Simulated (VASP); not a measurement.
Output of a VASP run:

### OUTCAR
```
 ion  position               nearest neighbor table
   1  0.000  0.000  0.000-   4 3.09   5 3.09   5 3.09   4 3.09   5 3.09   4 3.09
   2  0.333  0.667  0.634-   5 2.83   5 2.83   5 2.83   4 2.92   3 3.26   3 3.26   3 3.26
   3  0.667  0.333  0.366-   4 2.83   4 2.83   4 2.83   5 2.92   2 3.26   2 3.26   2 3.26
   4  0.333  0.667  0.224-   3 2.83   3 2.83   3 2.83   2 2.92   1 3.09   1 3.09   1 3.09
   5  0.667  0.333  0.776-   2 2.83   2 2.83   2 2.83   3 2.92   1 3.09   1 3.09   1 3.09
  LATTYP: Found a hexagonal cell.
 ALAT       =     4.5802540473
 C/A-ratio  =     1.5564439415
 Subroutine PRICEL returns:
 Original cell was already a primitive cell.
 Subroutine GETGRP returns: Found 12 space group operations
The static configuration has the point symmetry D_3d.
The dynamic configuration has the point symmetry D_3d.
 Subroutine INISYM returns: Found 12 space group operations
 Subroutine IBZKPT returns following result:
 Found     12 irreducible k-points:

 Following reciprocal coordinates:
            Coordinates               Weight
  0.000000  0.000000  0.000000      1.000000
  0.200000 -0.000000  0.000000      6.000000
  0.400000  0.000000  0.000000      6.000000
  0.200000  0.200000  0.000000      6.000000
  0.400000  0.200000  0.000000      6.000000
  0.000000  0.000000  0.333333      2.000000
  0.200000 -0.000000  0.333333      6.000000
 -0.000000  0.200000  0.333333      6.000000
  0.400000  0.000000  0.333333      6.000000
  0.000000  0.400000  0.333333      6.000000
  0.200000  0.200000  0.333333     12.000000
  0.400000  0.200000  0.333333     12.000000
   k-points           NKPTS =     12   k-points in BZ     NKDIM =     12   number of bands    NBANDS=     12
   number of dos      NEDOS =    301   number of ions     NIONS =      5
   total plane-waves  NPLWV =  69984
   dimension x,y,z NGX =    36 NGY =   36 NGZ =   54
   dimension x,y,z NGXF=    72 NGYF=   72 NGZF=  108
   ions per type =               3   2
   PREC   = accura    normal or accurate (medium, high low for compatibility)
   ISTART =      0    job   : 0-new  1-cont  2-samecut
   ICHARG =      2    charge: 1-file 2-atom 10-const
   ISPIN  =      1    spin polarized calculation?
   LNONCOLLINEAR =      F non collinear calculations
   LSORBIT =      F    spin-orbit coupling
   INIWAV =      1    electr: 0-lowe 1-rand  2-diag
   ENCUT  =  520.0 eV  38.22 Ry    6.18 a.u.   8.52  8.52 13.26*2*pi/ulx,y,z
   NELM   =    100;   NELMIN=  2; NELMDL= -5     # of ELM steps
   EDIFF  = 0.1E-05   stopping-criterion for ELM
   LREAL  =      F    real-space projection
   NLSPLINE    = F    spline interpolate recip. space projectors
   LMAXMIX     =    4 max onsite mixed and CHGCAR
   VOSKOWN=      0    Vosko Wilk Nusair interpolation
   EDIFFG = -.2E-01   stopping-criterion for IOM
   NSW    =     60    number of steps for IOM
   NBLOCK =      1;   KBLOCK =     60    inner block; outer block
   IBRION =      2    ionic relax: 0-MD 1-quasi-New 2-CG
   NFREE  =      1    steps in history (QN), initial steepest desc. (CG)
   ISIF   =      3    stress and relaxation
   ISYM   =      2    0-nonsym 1-usesym 2-fastsym
   TEIN   =    0.0    initial temperature
   TEBEG  =    0.0;   TEEND  =   0.0 temperature during run
   SMASS  =  -3.00    Nose mass-parameter (am)
   PSTRESS=    0.0 pullay stress
   NELECT =      16.0000    total number of electrons
   EFERMI =   0.00;   METHOD = LEGACY
   ISMEAR =     0;   SIGMA  =   0.05  broadening in eV -4-tet -1-fermi 0-gaus
   IALGO  =     38    algorithm
   LDIAG  =      T    sub-space diagonalisation (order eigenvalues)
   IMIX   =      4    mixing-type and parameters
     AMIX     =   0.40;   BMIX     =  1.00
     AMIX_MAG =   1.60;   BMIX_MAG =  1.00
     AMIN     =   0.10
   GGA     = AM    functional components
   VOSKOWN =     0    Vosko Wilk Nusair interpolation
   LHFCALC =     F    Hartree Fock is set to
   LHFONE  =     F    Hartree Fock one center treatment
   AEXX    =    0.0000 exact exchange contribution
   IVDW    =     0    specifies the selected vdW correction
   LEPSILON=     F    determine dielectric tensor
   LRPA    =     F    only Hartree local field effects (RPA)
...
```

File OSZICAR:
```
       N       E                     dE             d eps       ncg     rms          rms(c)
DAV:   1     0.515503532303E+02    0.51550E+02   -0.52347E+03   288   0.101E+03
DAV:   2    -0.113866136109E+02   -0.62937E+02   -0.57992E+02   360   0.136E+02
DAV:   3    -0.156329526084E+02   -0.42463E+01   -0.40361E+01   376   0.388E+01
DAV:   4    -0.157178159921E+02   -0.84863E-01   -0.84600E-01   344   0.575E+00
DAV:   5    -0.157190649238E+02   -0.12489E-02   -0.12489E-02   348   0.875E-01    0.415E+00
DAV:   6    -0.151934489752E+02    0.52562E+00   -0.68727E-01   332   0.384E+00    0.254E+00
DAV:   7    -0.150735950955E+02    0.11985E+00   -0.47996E-01   344   0.332E+00    0.101E+00
DAV:   8    -0.150719387351E+02    0.16564E-02   -0.29959E-02   304   0.103E+00    0.798E-02
DAV:   9    -0.150717370326E+02    0.20170E-03   -0.17459E-03   340   0.265E-01    0.322E-02
DAV:  10    -0.150718126781E+02   -0.75645E-04   -0.15745E-04   332   0.805E-02    0.260E-02
DAV:  11    -0.150718615906E+02   -0.48913E-04   -0.59791E-05   324   0.472E-02    0.124E-02
DAV:  12    -0.150718665120E+02   -0.49214E-05   -0.98601E-06   340   0.193E-02    0.363E-03
DAV:  13    -0.150718678188E+02   -0.13068E-05   -0.30154E-06   324   0.968E-03    0.121E-03
DAV:  14    -0.150718680429E+02   -0.22414E-06   -0.53062E-07   224   0.430E-03
   1 F= -.15071868E+02 E0= -.15071148E+02  d E =-.150719E+02
       N       E                     dE             d eps       ncg     rms          rms(c)
DAV:   1    -0.150728939489E+02   -0.10261E-02   -0.14899E-02   340   0.696E-01    0.589E-02
DAV:   2    -0.150727189022E+02    0.17505E-03   -0.80488E-04   332   0.184E-01    0.348E-02
DAV:   3    -0.150726300158E+02    0.88886E-04   -0.20469E-04   360   0.759E-02    0.757E-03
DAV:   4    -0.150726271718E+02    0.28439E-05   -0.20977E-05   316   0.280E-02    0.408E-03
DAV:   5    -0.150726270564E+02    0.11546E-06   -0.15968E-06   236   0.817E-03
   2 F= -.15072627E+02 E0= -.15071938E+02  d E =-.759013E-03
```

**OUTCAR**
```
------------------------ aborting loop because EDIFF is reached ----------------------------------------
  FORCE on cell =-STRESS in cart. coord.  units (eV):
  Direction    XX          YY          ZZ          XY          YZ          ZX
  --------------------------------------------------------------------------------------
  Total       -0.0631256     -0.0631256      0.0964313      0.0000000     -0.0000000      0.0000000
  in kB       -0.7802801     -0.7802802      1.1919639      0.0000000     -0.0000000      0.0000000
  external PRESSURE =      -0.1228655 kB  Pullay stress =       0.0000000 kB
  volume of cell :      129.62
      direct lattice vectors                 reciprocal lattice vectors
     2.288052434 -3.963023227  0.000000000     0.218526461 -0.126166306  0.000000000
     2.288052434  3.963023227  0.000000000     0.218526461  0.126166306 -0.000000000
     0.000000000  0.000000000  7.147315788     0.000000000  0.000000000  0.139912665
 POSITION                                       TOTAL-FORCE (eV/Angst)
 -----------------------------------------------------------------------------------
      4.57610      0.00000      0.00000         0.000000     -0.000000      0.000000
      2.28805      1.32101      4.53160         0.000000     -0.000000      0.000353
      2.28805     -1.32101      2.61571        -0.000000     -0.000000     -0.000353
      2.28805      1.32101      1.60130         0.000000     -0.000000     -0.019278
      2.28805     -1.32101      5.54602        -0.000000      0.000000      0.019278
 -----------------------------------------------------------------------------------
    total drift:                                0.000000     -0.000000      0.000000
  FREE ENERGIE OF THE ION-ELECTRON SYSTEM (eV)
  ---------------------------------------------------
  free  energy   TOTEN  =       -15.0726270564 eV

  energy  without entropy=      -15.0712492773  energy(sigma->0) =      -15.07193817

 reached required accuracy - stopping structural energy minimisation
```
(Selected blocks of OUTCAR.)

POSCAR:
```
Mg3Sb2
1
    2.2901269540    -3.9666164010    -0.0000000000
    2.2901269540     3.9666164010     0.0000000000
    0.0000000000     0.0000000000     7.1289086625
Mg Sb
3 2
Direct
  0.0000000000   0.0000000000   0.0000000000
  0.3333330000   0.6666670000   0.6338974209
  0.6666670000   0.3333330000   0.3661025791
  0.3333330000   0.6666670000   0.2243321390
  0.6666670000   0.3333330000   0.7756678610
```

### Question
Write an INCAR and KPOINTS that could have produced this output.

### Answer
One answer among several that fit: the input of the run itself, AM05 GGA, plane waves, VASP's PBE PAW potentials (set 64).

File KPOINTS:
```
Automatic mesh
0
gamma
  5 5 3
0 0 0
```

### INCAR
```
! general
SYSTEM  = Mg3Sb2
PREC    = Accurate
ENCUT   = 520
LREAL   = .FALSE.
LASPH   = .TRUE.

! electronic loop
EDIFF   = 1E-6
NELM    = 100
ALGO    = Normal
LMAXMIX = 4

! smearing
ISMEAR  = 0
SIGMA   = 0.05

! functional
GGA     = AM

! ions
IBRION  = 2
NSW     = 60
ISIF    = 3
EDIFFG  = -0.02

! output
LWAVE   = .FALSE.
LCHARG  = .FALSE.
```

POTCAR, in this order: Mg Sb (PBE.64 set). Program: vasp_std.

The compound is Mg3Sb2 in the a-la2o3 structure. This run relaxes it. Symmetry was kept, so distortions that lower it aren't found. The k-mesh is coarse (spacing up to 0.32 per Å, 2π included), so the numbers may not be converged in it. The start is the result of an earlier pass.
